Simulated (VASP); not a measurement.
These are PBE GGA with D3 dispersion (zero damping), VASP's PBE PAW potentials (set 64) (plane waves; VASP) values and carry that method's errors.

A VASP calculation is set up with these files.

INCAR:
```
LREAL = .FALSE.   ! projection in real space or not
LCHARG = .FALSE.
EDIFF = 1E-7   ! SCF stop (eV)
SIGMA = 0.1   ! width (eV)
PREC = Accurate
GGA = PE   ! PBE
NELM = 100
SYSTEM = HgS
ISMEAR = 1   ! Methfessel-Paxton
ALGO = Normal
ISIF = 2   ! forces and stress, cell fixed
LMAXMIX = 6   ! l cut-off of mixed one-centre charges
LASPH = .TRUE.
ENCUT = 520   ! plane-wave cut-off (eV)
LWAVE = .FALSE.
IVDW = 11   ! D3, zero damping
```

**KPOINTS**
```
Automatic
0
gamma
  11 11 11
0 0 0
```

**POSCAR**
```
HgS
2.8954680
  0.0000000000   0.9999999805   0.9999999805
  0.9999999805   0.0000000000   0.9999999805
  0.9999999805   0.9999999805   0.0000000000
Hg S
1 1
Cart
  0.0000000000   0.0000000000   0.0000000000
  0.4999999903   0.4999999903   0.4999999903
```

POTCAR, in this order: Hg S (PBE.64 set). Program: vasp_std.

Output

OUTCAR:
```
 ion  position               nearest neighbor table
   1  0.000  0.000  0.000-   2 2.51   2 2.51   2 2.51   2 2.51
   2  0.250  0.250  0.250-   1 2.51   1 2.51   1 2.51   1 2.51
  LATTYP: Found a face centered cubic cell.
 ALAT       =     5.7909358872
 Subroutine PRICEL returns:
 Original cell was already a primitive cell.
 Subroutine GETGRP returns: Found 24 space group operations
The static configuration has the point symmetry T_d .
The dynamic configuration has the point symmetry T_d .
 Subroutine INISYM returns: Found 24 space group operations
 Subroutine IBZKPT returns following result:
 Found     56 irreducible k-points:

 Following reciprocal coordinates:
            Coordinates               Weight
  0.000000  0.000000  0.000000      1.000000
  0.090909  0.000000  0.000000      8.000000
  0.181818  0.000000  0.000000      8.000000
  0.272727  0.000000  0.000000      8.000000
  0.363636  0.000000  0.000000      8.000000
  0.454545  0.000000  0.000000      8.000000
  0.090909  0.090909  0.000000      6.000000
  0.181818  0.090909  0.000000     24.000000
  0.272727  0.090909  0.000000     24.000000
  0.363636  0.090909  0.000000     24.000000
  0.454545  0.090909  0.000000     24.000000
 -0.454545  0.090909  0.000000     24.000000
 -0.363636  0.090909  0.000000     24.000000
 -0.272727  0.090909  0.000000     24.000000
 -0.181818  0.090909  0.000000     24.000000
 -0.090909  0.090909  0.000000     12.000000
  0.181818  0.181818  0.000000      6.000000
  0.272727  0.181818  0.000000     24.000000
  0.363636  0.181818  0.000000     24.000000
  0.454545  0.181818  0.000000     24.000000
 -0.454545  0.181818  0.000000     24.000000
 -0.363636  0.181818  0.000000     24.000000
 -0.272727  0.181818  0.000000     24.000000
 -0.181818  0.181818  0.000000     12.000000
  0.272727  0.272727  0.000000      6.000000
  0.363636  0.272727  0.000000     24.000000
  0.454545  0.272727  0.000000     24.000000
 -0.454545  0.272727  0.000000     24.000000
 -0.363636  0.272727  0.000000     24.000000
 -0.272727  0.272727  0.000000     12.000000
  0.363636  0.363636  0.000000      6.000000
  0.454545  0.363636  0.000000     24.000000
 -0.454545  0.363636  0.000000     24.000000
 -0.363636  0.363636  0.000000     12.000000
  0.454545  0.454545  0.000000      6.000000
 -0.454545  0.454545  0.000000     12.000000
  0.272727  0.181818  0.090909     24.000000
  0.363636  0.181818  0.090909     48.000000
  0.454545  0.181818  0.090909     48.000000
 -0.454545  0.181818  0.090909     48.000000
   k-points           NKPTS =     56   k-points in BZ     NKDIM =     56   number of bands    NBANDS=     13
   number of dos      NEDOS =    301   number of ions     NIONS =      2
   total plane-waves  NPLWV =  27000
   dimension x,y,z NGX =    30 NGY =   30 NGZ =   30
   dimension x,y,z NGXF=    60 NGYF=   60 NGZF=   60
   ions per type =               1   1
   PREC   = accura    normal or accurate (medium, high low for compatibility)
   ISTART =      0    job   : 0-new  1-cont  2-samecut
   ICHARG =      2    charge: 1-file 2-atom 10-const
   ISPIN  =      1    spin polarized calculation?
   LNONCOLLINEAR =      F non collinear calculations
   LSORBIT =      F    spin-orbit coupling
   INIWAV =      1    electr: 0-lowe 1-rand  2-diag
   ENCUT  =  520.0 eV  38.22 Ry    6.18 a.u.   7.61  7.61  7.61*2*pi/ulx,y,z
   NELM   =    100;   NELMIN=  2; NELMDL= -5     # of ELM steps
   EDIFF  = 0.1E-06   stopping-criterion for ELM
   LREAL  =      F    real-space projection
   NLSPLINE    = F    spline interpolate recip. space projectors
   LMAXMIX     =    6 max onsite mixed and CHGCAR
...
```

File OSZICAR:
```
       N       E                     dE             d eps       ncg     rms          rms(c)
DAV:   1     0.120466988641E+03    0.12047E+03   -0.90587E+03  1456   0.127E+03
DAV:   2     0.278212836104E+00   -0.12019E+03   -0.11303E+03  1646   0.293E+02
DAV:   3    -0.486002654324E+01   -0.51382E+01   -0.51036E+01  1771   0.626E+01
DAV:   4    -0.490040839722E+01   -0.40382E-01   -0.40373E-01  1626   0.579E+00
DAV:   5    -0.490098383520E+01   -0.57544E-03   -0.57543E-03  1766   0.694E-01    0.119E+01
DAV:   6    -0.445771653521E+01    0.44327E+00   -0.92769E-01  2169   0.152E+01    0.886E+00
DAV:   7    -0.444873013104E+01    0.89864E-02   -0.21033E-01  1506   0.385E+00    0.375E+00
DAV:   8    -0.444650102215E+01    0.22291E-02   -0.25734E-02  1601   0.244E+00    0.335E-01
DAV:   9    -0.444614751662E+01    0.35351E-03   -0.36900E-03  1701   0.108E+00    0.121E-01
DAV:  10    -0.444614393699E+01    0.35796E-05   -0.29513E-04  1581   0.259E-01    0.608E-02
DAV:  11    -0.444615113656E+01   -0.71996E-05   -0.31736E-05  1661   0.492E-02    0.571E-02
DAV:  12    -0.444616703226E+01   -0.15896E-04   -0.32656E-05  1526   0.490E-02    0.366E-02
DAV:  13    -0.444616713562E+01   -0.10336E-06   -0.28101E-05  1513   0.679E-02    0.300E-02
DAV:  14    -0.444616708794E+01    0.47686E-07   -0.28526E-06  1606   0.142E-02    0.175E-02
DAV:  15    -0.444616670966E+01    0.37828E-06   -0.10547E-06  1651   0.666E-03    0.952E-03
DAV:  16    -0.444616661581E+01    0.93842E-07   -0.50787E-08  1086   0.221E-03
   1 F= -.50804651E+01 E0= -.50805130E+01  d E =0.143480E-03
```

File OUTCAR:
```
------------------------ aborting loop because EDIFF is reached ----------------------------------------
 Edisp (eV)   -0.63430
  FORCE on cell =-STRESS in cart. coord.  units (eV):
  Direction    XX          YY          ZZ          XY          YZ          ZX
  --------------------------------------------------------------------------------------
  Total       1.25112     1.25112     1.25112     0.00000     0.00000    -0.00000
  in kB      41.28809    41.28809    41.28809     0.00000     0.00000    -0.00000
  external pressure =       41.29 kB  Pullay stress =        0.00 kB
  volume of cell :       48.55
      direct lattice vectors                 reciprocal lattice vectors
     0.000000000  2.895467944  2.895467944    -0.172683659  0.172683659  0.172683659
     2.895467944  0.000000000  2.895467944     0.172683659 -0.172683659  0.172683659
     2.895467944  2.895467944  0.000000000     0.172683659  0.172683659 -0.172683659
  FREE ENERGIE OF THE ION-ELECTRON SYSTEM (eV)
  ---------------------------------------------------
  free  energy   TOTEN  =        -5.0804651366 eV

  energy  without entropy=       -5.0806086166  energy(sigma->0) =       -5.08051296
```
(Selected blocks of OUTCAR.)

The compound is HgS in the zinc blende structure, metacinnabar; cinnabar is the stable form. This cell is one point of a volume scan, at 0.94 of the reference volume.
